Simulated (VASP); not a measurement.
# MnSe2 (Fm-3m) in VASP: a series of runs

One crystal, MnSe2, is run at these levels: PBE; tasks: single point, relaxation of cell and atoms.

Everything below comes from runs of VASP 6.6.1. Logs are shortened: lines on timing, memory, paths and dates and some standing lists are left out, and cuts for length are marked.

## (1) The cell of the first run

Symmetry: Fm-3m, No. 225, cubic system. The conventional cell has a = 6.278 Å, b = 6.278 Å, c = 6.278 Å, α = 90.00°, β = 90.00°, γ = 90.00°. Around Mn (site symmetry m-3m) lie 8 Se at 2.72 Å. Around Se (site symmetry -43m) lie 4 Mn at 2.72 Å.

The cell was built by a generator and needn't be a form met in nature.

## (2) Single point, PBE, collinear spin, typed start (random cell by space group and Wyckoff sites (Fm-3m, No. 225))

The input, INCAR:

```
SYSTEM = MnSe2
  ALGO = Fast
  EDIFF = 1E-6
  ENCUT = 520
  GGA = PE
  ISIF = 2
  ISMEAR = 0
  ISPIN = 2
  LASPH = .TRUE.
  LCHARG = .TRUE.
  LELF = .TRUE.
  LMAXMIX = 4
  LORBIT = 11
  LREAL = .FALSE.
  LVHAR = .TRUE.
  LWAVE = .FALSE.
  MAGMOM = 4.04 -0.23 -0.23
  NBANDS = 24
  NELM = 150
  PREC = Accurate
  SIGMA = 0.1
```

The input, KPOINTS:

```
k-points
0
G
  12 12 12
  0 0 0
```

The input, POSCAR:

```
MnSe2
1.0
    0.0000000000      3.1392136632      3.1392136632
    3.1392136632      0.0000000000      3.1392136632
    3.1392136632      3.1392136632      0.0000000000
Mn Se
1 2
Direct
    0.5000000000      0.5000000000      0.5000000000
    0.2500000000      0.2500000000      0.2500000000
    0.7500000000      0.7500000000      0.7500000000
```

Potentials or basis: VASP PAW PBE potentials, release 64 (Mn_pv, Se).

On the command line:

```sh
cat potpaw_PBE.64/Mn_pv/POTCAR potpaw_PBE.64/Se/POTCAR > POTCAR
mpirun -np 1 vasp_std > vasp.out
```

OUTCAR:

```text
SYSTEM = MnSe2
   EDIFF = 1E-6
   ENCUT = 520
   GGA = PE
   ISIF = 2
   ISMEAR = 0
   ISPIN = 2
   LASPH = .TRUE.
   LORBIT = 11
   LREAL = .FALSE.
   NELM = 150
   PREC = Accurate

 ion  position               nearest neighbor table
   1  0.500  0.500  0.500-   2 2.72   2 2.72   2 2.72   2 2.72   3 2.72   3 2.72   3 2.72   3 2.72

   2  0.250  0.250  0.250-   1 2.72   1 2.72   1 2.72   1 2.72
   3  0.750  0.750  0.750-   1 2.72   1 2.72   1 2.72   1 2.72

  LATTYP: Found a face centered cubic cell.
 ALAT       =     6.2784273264

  Lattice vectors:

 A1 = (   0.0000000000,   3.1392136632,   3.1392136632)
 A2 = (   3.1392136632,   0.0000000000,   3.1392136632)
 A3 = (   3.1392136632,   3.1392136632,   0.0000000000)

Analysis of symmetry for initial positions (statically):
=====================================================================
 Subroutine PRICEL returns:
 Original cell was already a primitive cell.

 Routine SETGRP: Setting up the symmetry group for a
 face centered cubic supercell.

 Subroutine GETGRP returns: Found 48 space group operations
 (whereof 48 operations were pure point group operations)
 out of a pool of 48 trial point group operations.

The static configuration has the point symmetry O_h .

Analysis of symmetry for dynamics (positions and initial velocities):
=====================================================================
 Subroutine PRICEL returns:
 Original cell was already a primitive cell.

 Routine SETGRP: Setting up the symmetry group for a
 face centered cubic supercell.

 Subroutine GETGRP returns: Found 48 space group operations
 (whereof 48 operations were pure point group operations)
 out of a pool of 48 trial point group operations.

The dynamic configuration has the point symmetry O_h .

Analysis of structural, dynamic, and magnetic symmetry:
=====================================================================
 Subroutine PRICEL returns:
 Original cell was already a primitive cell.

 Routine SETGRP: Setting up the symmetry group for a
 face centered cubic supercell.

 Subroutine GETGRP returns: Found 48 space group operations
 (whereof 48 operations were pure point group operations)
 out of a pool of 48 trial point group operations.

The overall configuration has the point symmetry O_h .

 Subroutine INISYM returns: Found 48 space group operations
 (whereof 48 operations are pure point group operations),
 and found     1 'primitive' translations

----------------------------------------------------------------------------------------

                                     Primitive cell

  volume of cell :      61.8718

  direct lattice vectors                    reciprocal lattice vectors
     0.000000000  3.139213663  3.139213663    -0.159275555  0.159275555  0.159275555
     3.139213663  0.000000000  3.139213663     0.159275555 -0.159275555  0.159275555
     3.139213663  3.139213663  0.000000000     0.159275555  0.159275555 -0.159275555

  length of vectors
     4.439518538  4.439518538  4.439518538     0.275873355  0.275873355  0.275873355

  position of ions in fractional coordinates (direct lattice)
     0.500000000  0.500000000  0.500000000
     0.250000000  0.250000000  0.250000000
     0.750000000  0.750000000  0.750000000

  ion indices of the primitive-cell ions
   primitive index   ion index
                 1           1
                 2           2
                 3           3

----------------------------------------------------------------------------------------

 KPOINTS: k-points

Automatic generation of k-mesh.
 Grid dimensions read from file:
 generate k-points for:   12   12   12

 Generating k-lattice:

  Cartesian coordinates                     Fractional coordinates (reciprocal lattice)
    -0.013272963  0.013272963  0.013272963     0.083333333  0.000000000  0.000000000
     0.013272963 -0.013272963  0.013272963     0.000000000  0.083333333  0.000000000
     0.013272963  0.013272963 -0.013272963     0.000000000  0.000000000  0.083333333

  Length of vectors
     0.022989446  0.022989446  0.022989446

  Shift w.r.t. Gamma in fractional coordinates (k-lattice)
     0.000000000  0.000000000  0.000000000

 Subroutine IBZKPT returns following result:
 ===========================================

 Found     72 irreducible k-points:

 Following reciprocal coordinates:
            Coordinates               Weight
  0.000000  0.000000  0.000000      1.000000
  0.083333  0.000000  0.000000      8.000000
  0.166667  0.000000  0.000000      8.000000
  0.250000  0.000000  0.000000      8.000000
  0.333333  0.000000  0.000000      8.000000
  0.416667  0.000000  0.000000      8.000000
[... 16 lines left out ...]
  0.500000  0.166667  0.000000     24.000000
 -0.416667  0.166667  0.000000     24.000000
 [... further k-points ...]
   k-points           NKPTS =     72   k-points in BZ     NKDIM =     72   number of bands    NBANDS=     24
   number of dos      NEDOS =    301   number of ions     NIONS =      3
   total plane-waves  NPLWV =  46656
   dimension x,y,z NGX =    36 NGY =   36 NGZ =   36
   dimension x,y,z NGXF=    72 NGYF=   72 NGZF=   72
   ions per type =               1   2
   NGX,Y,Z   is equivalent  to a cutoff of  13.48, 13.48, 13.48 a.u.
   NGXF,Y,Z  is equivalent  to a cutoff of  26.96, 26.96, 26.96 a.u.
 SYSTEM =  MnSe2
   PREC   = accura    normal or accurate (medium, high low for compatibility)
   ISTART =      0    job   : 0-new  1-cont  2-samecut
   ICHARG =      2    charge: 1-file 2-atom 10-const
   ISPIN  =      2    spin polarized calculation?
   LNONCOLLINEAR =      F non collinear calculations
   LSORBIT =      F    spin-orbit coupling
   LASPH  =      T    aspherical Exc in radial PAW
   ENCUT  =  520.0 eV  38.22 Ry    6.18 a.u.   8.25  8.25  8.25*2*pi/ulx,y,z
   NELM   =    150;   NELMIN=  2; NELMDL= -5     # of ELM steps
   EDIFF  = 0.1E-05   stopping-criterion for ELM
   LREAL  =      F    real-space projection
   EDIFFG = 0.1E-04   stopping-criterion for IOM
   NSW    =      0    number of steps for IOM
   IBRION =     -1    ionic relax: 0-MD 1-quasi-New 2-CG
   NFREE  =      0    steps in history (QN), initial steepest desc. (CG)
   ISIF   =      2    stress and relaxation
   ISYM   =      2    0-nonsym 1-usesym 2-fastsym
   POTIM  = 0.5000    time-step for ionic-motion
   TEBEG  =    0.0;   TEEND  =   0.0 temperature during run
   PSTRESS=    0.0 pullay stress
   NELECT =      25.0000    total number of electrons
   NUPDOWN=      -1.0000    fix difference up-down
   EMIN   =  10.00;   EMAX   =-10.00  energy-range for DOS
   EFERMI =   0.00;   METHOD = LEGACY
   ISMEAR =     0;   SIGMA  =   0.10  broadening in eV -4-tet -1-fermi 0-gaus
   EFERMI_NEDOS =   21; number of points for ismear=-14 and -15
   IALGO  =     68    algorithm
   IMIX   =      4    mixing-type and parameters
     AMIX     =   0.40;   BMIX     =  1.00
     AMIX_MAG =   1.60;   BMIX_MAG =  1.00
  volume/ion in A,a.u.               =      20.62       139.18
  Fermi-wavevector in a.u.,A,eV,Ry     =   1.210293  2.287123 19.929948  1.464810
  Thomas-Fermi vector in A             =   2.345844
   LORBIT       =     11    0 simple, 1 ext, 2 COOP (PROOUT), +10 PAW based schemes
   GGA     = PE    functional components
   LHFCALC =     F    Hartree Fock is set to
   AEXX    =    0.0000 exact exchange contribution
   IVDW    =     0    specifies the selected vdW correction
   LEPSILON=     F    determine dielectric tensor
   LRPA    =     F    only Hartree local field effects (RPA)
 spin polarized calculation
 RMM-DIIS sequential band-by-band and
 Gauss-broadening in eV      SIGMA  =   0.10
  energy-cutoff  :      520.00
  volume of cell :       61.87
 maximum number of plane-waves:      1700
 NGX is ok and might be reduce to    36
   NGX = 17   NGY = 17   NGZ = 17

 number of electron      25.0000002 magnetization       3.3648571

 Free energy of the ion-electron system (eV)
  ---------------------------------------------------
  ext. energy  EPLUGINS =         0.00000000
  ---------------------------------------------------
  free energy    TOTEN  =       -16.37620134 eV

  energy without entropy =      -16.36866187  energy(sigma->0) =      -16.37243161

 E-fermi :   5.2895     XC(G=0): -10.1901

 val. band max:        5.2878024771   @ k =   0.0833   0.0833   0.0000
 cond. band min:       5.2903277433   @ k =   0.1667   0.0833   0.0000
 fundamental gap:      0.0025252662
 Fermi energy:         5.2895254043

 spin component 1

 k-point     1 :       0.0000    0.0000    0.0000
  band No.  band energies     occupation
      1     -45.0528      1.00000
      2     -45.0528      1.00000
      3     -45.0528      1.00000
      4      -9.7161      1.00000
      5      -5.8841      1.00000
      6       0.2339      1.00000
[... 16 lines left out ...]
     23      13.5186      0.00000
     24      22.8414      0.00000
[... 598 lines left out ...]
      2     -45.0530      1.00000
      3     -45.0529      1.00000
      4      -8.0953      1.00000
      5      -7.8258      1.00000
      6      -0.0720      1.00000
[... 16 lines left out ...]
     23      16.4938      0.00000
     24      17.4258      0.00000

 [... further k-points ...]

 spin component 2

 k-point     1 :       0.0000    0.0000    0.0000
  band No.  band energies     occupation
      1     -41.1530      1.00000
      2     -41.1530      1.00000
      3     -41.1530      1.00000
      4      -9.8650      1.00000
      5      -6.1572      1.00000
      6       0.7744      1.00000
[... 16 lines left out ...]
     23      14.0176      0.00000
     24      23.3053      0.00000
[... 598 lines left out ...]
      2     -41.1534      1.00000
      3     -41.1532      1.00000
      4      -8.2893      1.00000
      5      -8.0364      1.00000
      6       0.1061      1.00000
[... 16 lines left out ...]
     23      16.5096      0.00000
     24      17.3008      0.00000

 [... further k-points ...]
[... 5 lines left out ...]
  --------------------------------------------------------------------------------------
  -------------------------------------------------------------------------------------
  Total        0.0402032      0.0402032      0.0402032     -0.0000000      0.0000000      0.0000000
  in kB        1.0410662      1.0410662      1.0410662     -0.0000000      0.0000000      0.0000000
  external PRESSURE =       1.0410662 kB  Pullay stress =       0.0000000 kB

 VOLUME and BASIS-vectors are now :
 -----------------------------------------------------------------------------
  energy-cutoff  :      520.00
  volume of cell :       61.87
      direct lattice vectors                 reciprocal lattice vectors
     0.000000000  3.139213663  3.139213663    -0.159275555  0.159275555  0.159275555
     3.139213663  0.000000000  3.139213663     0.159275555 -0.159275555  0.159275555
     3.139213663  3.139213663  0.000000000     0.159275555  0.159275555 -0.159275555

 POSITION                                       TOTAL-FORCE (eV/Angst)
 -----------------------------------------------------------------------------------
      3.13921      3.13921      3.13921         0.000000     -0.000000      0.000000
      1.56961      1.56961      1.56961         0.000000      0.000000      0.000000
      4.70882      4.70882      4.70882        -0.000000     -0.000000     -0.000000
 -----------------------------------------------------------------------------------
    total drift:                                0.000000      0.000000      0.000000

  FREE ENERGIE OF THE ION-ELECTRON SYSTEM (eV)
  ---------------------------------------------------
  free  energy   TOTEN  =       -16.3762013414 eV

  energy  without entropy=      -16.3686618721  energy(sigma->0) =      -16.37243161

 total charge

# of ion       s       p       d       tot
------------------------------------------
    1        0.228   6.192   4.967  11.387
    2        1.508   2.213   0.040   3.761
    3        1.508   2.213   0.040   3.761
--------------------------------------------------
tot          3.244  10.619   5.047  18.910

 magnetization (x)

# of ion       s       p       d       tot
------------------------------------------
    1        0.035   0.032   3.594   3.661
    2        0.008  -0.212   0.005  -0.199
    3        0.008  -0.212   0.005  -0.199
--------------------------------------------------
tot          0.050  -0.391   3.603   3.262
```

It took 2.9 min on 1 thread of Intel Xeon Platinum 8488C (Sapphire Rapids), shared host; peak memory 0.34 GiB.

Results:

* Free energy: -16.3762 eV
* Pressure: 0.1 GPa
* Band gap on the k mesh: none (metal or under the smearing width)
* Net moment: 3.36 μB per cell
* Site moments: Mn +3.66; Se -0.20 μB
* Valence electrons inside the program's atomic spheres: Mn 11.39; Se 3.76

Caveat: a cell with one magnetic atom can't hold antiferromagnetic order, which such compounds often take; semilocal functionals often make such compounds metallic where correlation or magnetic order opens a gap, which also shifts bond lengths.

## (3) Single point, PBE, collinear spin, typed start (random cell by space group and Wyckoff sites (Fm-3m, No. 225))

The input, INCAR:

```
PREC = Accurate ; ENCUT = 520
EDIFF = 1E-6 ; ISMEAR = 0
SIGMA = 0.1 ; LREAL = F
LASPH = T ; NELM = 150
ALGO = Fast ; ISIF = 2
LWAVE = F ; LCHARG = F
ISPIN = 2 ; MAGMOM = 4 0 0
LORBIT = 11 ; LMAXMIX = 4
GGA = PE ; NBANDS = 24
```

The input, KPOINTS:

```
regular mesh
0
Gamma
  4 4 4
```

The input, POSCAR:

```
MnSe2
1.0
    0.0000000000      3.3858347100      3.3858347100
    3.3858347100      0.0000000000      3.3858347100
    3.3858347100      3.3858347100      0.0000000000
Mn Se
1 2
Direct
    0.5000000000      0.5000000000      0.5000000000
    0.2500000000      0.2500000000      0.2500000000
    0.7500000000      0.7500000000      0.7500000000
```

Potentials or basis: VASP PAW PBE potentials, release 64 (Mn_pv, Se).

On the command line:

```sh
cat potpaw_PBE.64/Mn_pv/POTCAR potpaw_PBE.64/Se/POTCAR > POTCAR
mpirun -np 1 vasp_std > vasp.out
```

Run time: 40 s. Hardware: 1 thread of Intel Xeon 6975P-C (Granite Rapids), shared host; peak memory 0.23 GiB.

It converged, with:

| Item | Value |
| --- | --- |
| Free energy | -15.7913 eV |
| Pressure | -9.1 GPa |
| Band gap on the k mesh | none (metal or under the smearing width) |
| Net moment | 3.28 μB per cell |
| Site moments | Mn +4.01; Se -0.34 μB |
| Valence electrons inside the program's atomic spheres | Mn 11.21; Se 3.68 |

Levels at points of the mesh, in eV from the Fermi level:
Spin up:
```csv
k point,band 12,band 13,band 14,band 15,band 16,band 17
"(0.00, 0.00, 0.00)",-0.48,-0.48,0.05,0.05,0.05,2.05
"(0.50, 0.00, 0.00)",-1.89,-1.79,-1.79,-0.16,-0.16,4.80
"(0.50, 0.50, 0.00)",-2.49,-2.18,1.36,1.36,1.45,2.52
```
Spin down:
| k point | band 8 | band 9 | band 10 | band 11 | band 12 | band 13 | band 14 | band 15 |
| --- | --- | --- | --- | --- | --- | --- | --- | --- |
| (0.00, 0.00, 0.00) | -3.14 | -0.30 | -0.30 | -0.30 | 1.27 | 1.27 | 2.23 | 2.23 |
| (0.50, 0.00, 0.00) | -2.37 | -2.17 | -2.05 | -2.05 | 1.30 | 1.30 | 1.38 | 2.30 |
| (0.50, 0.50, 0.00) | -3.61 | -0.46 | -0.46 | 0.96 | 1.05 | 1.39 | 1.53 | 2.26 |

Caveat: the k mesh is coarse (spacing up to 0.40 Å⁻¹), so the values aren't converged; a cell with one magnetic atom can't hold antiferromagnetic order, which such compounds often take; semilocal functionals often make such compounds metallic where correlation or magnetic order opens a gap, which also shifts bond lengths.

[end of part 1 of 2]
